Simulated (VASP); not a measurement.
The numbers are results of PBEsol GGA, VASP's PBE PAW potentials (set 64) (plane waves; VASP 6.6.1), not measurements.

A VASP calculation is set up with these files.

File POSCAR:
```
MnAl
4.0002610
  0.0000000000   0.7071067641   0.7071067641
  0.7071067641   0.0000000000   0.7071067641
  0.7071067641   0.7071067641   0.0000000000
Mn Al
1 1
Cartesian
  1.4142135283   1.4142135283   1.4142135283
  0.3535533821   0.3535533821   0.3535533821
```

**INCAR**
```
! general
SYSTEM   =  MnAl
PREC     =  Accurate
ENCUT    =  400
LREAL    =  F
LASPH    =  T
ICHARG   =  11

! electronic loop
EDIFF    =  1E-7
NELM     =  100
ALGO     =  Normal
LMAXMIX  =  4

! smearing
ISMEAR   =  0
SIGMA    =  0.05

! functional
GGA      =  PS

! spin
ISPIN    =  2
MAGMOM   =  3.3 -0.1

! output
LWAVE    =  F
LCHARG   =  F
LORBIT   =  11
```

KPOINTS:
```
k-points along high-symmetry lines
15
Line-mode
Reciprocal
  0.000000   0.000000   0.000000 ! GAMMA
 -0.500000  -0.500000   0.000000 ! X

 -0.500000  -0.500000   0.000000 ! X
 -0.375000  -0.375000   0.250000 ! U

 -0.375000  -0.000000   0.375000 ! K
  0.000000   0.000000   0.000000 ! GAMMA

  0.000000   0.000000   0.000000 ! GAMMA
 -0.000000  -0.000000   0.500000 ! L

 -0.000000  -0.000000   0.500000 ! L
 -0.500000  -0.250000   0.250000 ! W

 -0.500000  -0.250000   0.250000 ! W
 -0.500000  -0.500000   0.000000 ! X
```

POTCAR, in this order: Mn_pv Al (PBE.64 set). Program: vasp_std. Read from the step before: CHGCAR.

The run wrote:

**OUTCAR**
```
 ion  position               nearest neighbor table
   1  0.000  0.000  0.000-   2 2.45   2 2.45   2 2.45   2 2.45
   2  0.250  0.250  0.250-   1 2.45   1 2.45   1 2.45   1 2.45
  LATTYP: Found a face centered cubic cell.
 ALAT       =     5.6572232228
 Subroutine PRICEL returns:
 Original cell was already a primitive cell.
 Subroutine GETGRP returns: Found 24 space group operations
The static configuration has the point symmetry T_d .
The dynamic configuration has the point symmetry T_d .
The overall configuration has the point symmetry T_d .
 Subroutine INISYM returns: Found 24 space group operations
   k-points           NKPTS =     90   k-points in BZ     NKDIM =     90   number of bands    NBANDS=     14
   number of dos      NEDOS =    301   number of ions     NIONS =      2
   total plane-waves  NPLWV =  21952
   dimension x,y,z NGX =    28 NGY =   28 NGZ =   28
   dimension x,y,z NGXF=    56 NGYF=   56 NGZF=   56
   ions per type =               1   1
   PREC   = accura    normal or accurate (medium, high low for compatibility)
   ISTART =      0    job   : 0-new  1-cont  2-samecut
   ICHARG =     11    charge: 1-file 2-atom 10-const
   ISPIN  =      2    spin polarized calculation?
   LNONCOLLINEAR =      F non collinear calculations
   LSORBIT =      F    spin-orbit coupling
   INIWAV =      1    electr: 0-lowe 1-rand  2-diag
...
```

OSZICAR:
```
       N       E                     dE             d eps       ncg     rms          rms(c)
DAV:   1     0.722062084678E+02    0.72206E+02   -0.82116E+03  5860   0.879E+02
DAV:   2    -0.902252459678E+01   -0.81229E+02   -0.76719E+02  5346   0.239E+02
DAV:   3    -0.108584797125E+02   -0.18360E+01   -0.18264E+01  5898   0.445E+01
DAV:   4    -0.108851012992E+02   -0.26622E-01   -0.26619E-01  5534   0.502E+00
DAV:   5    -0.108859314972E+02   -0.83020E-03   -0.83020E-03  6034   0.896E-01
DAV:   6    -0.108859665788E+02   -0.35082E-04   -0.35082E-04  5834   0.172E-01
DAV:   7    -0.108859681309E+02   -0.15521E-05   -0.15522E-05  6004   0.348E-02
DAV:   8    -0.108859682112E+02   -0.80277E-07   -0.79943E-07  5412   0.742E-03
   1 F= -.10885968E+02 E0= -.10883304E+02  d E =-.532837E-02  mag=     3.2307
```

OUTCAR:
```



 magnetization (x)

# of ion       s       p       d       tot
------------------------------------------
    1        0.071   0.009   3.227   3.308
    2       -0.022  -0.034   0.000  -0.057
--------------------------------------------------
tot          0.049  -0.025   3.227   3.252
```
(Selected blocks of OUTCAR.)

### OUTCAR
```
 val. band max:        3.5742516713   @ k =  -0.5000  -0.4821   0.0179

 cond. band min:       3.5754924707   @ k =  -0.4911  -0.4911   0.0179



 spin component 1

 k-point     1 :       0.0000    0.0000    0.0000
  band No.  band energies     occupation
      1     -45.4681      1.00000
      2     -45.4681      1.00000
      3     -45.4681      1.00000
      4      -3.6674      1.00000
      5       1.1893      1.00000
      6       1.1893      1.00000
      7       1.1893      1.00000
      8       1.6737      1.00000
      9       1.6737      1.00000
     10       9.7683      0.00000
     11       9.7683      0.00000
     12       9.7683      0.00000
     13      10.3994      0.00000
     14      10.3994      0.00000

 k-point     2 :      -0.0357   -0.0357    0.0000
  band No.  band energies     occupation
      1     -45.4681      1.00000
      2     -45.4681      1.00000
      3     -45.4679      1.00000
      4      -3.6446      1.00000
      5       1.1825      1.00000
      6       1.1944      1.00000
      7       1.1944      1.00000
      8       1.6686      1.00000
      9       1.6764      1.00000
     10       9.4401      0.00000
     11       9.4401      0.00000
     12       9.6658      0.00000
     13      10.3117      0.00000
     14      10.7428      0.00000

 k-point     3 :      -0.0714   -0.0714    0.0000
  band No.  band energies     occupation
      1     -45.4680      1.00000
      2     -45.4680      1.00000
      3     -45.4677      1.00000
      4      -3.5763      1.00000
      5       1.1624      1.00000
      6       1.2096      1.00000
      7       1.2096      1.00000
      8       1.6534      1.00000
      9       1.6846      1.00000
     10       8.9351      0.00000
     11       8.9351      0.00000
     12       9.3830      0.00000
     13      10.1066      0.00000
     14      11.2930      0.00000

 k-point     4 :      -0.1071   -0.1071    0.0000
...
```

The density is held fixed in this step, so its total energy and stress have no physical meaning. The occupations and moments are summed over the k-points of the path alone, not over a regular mesh, so they aren't those of the self-consistent state. The bands are those of a metal: the printed "val. band max" and "cond. band min" are only the levels next to the Fermi level, not the edges of a gap.

The structure was generated: MnAl was put into the zinc blende type (F-43m), which need not be its known phase. It was relaxed first, which changed the volume by -16 %.
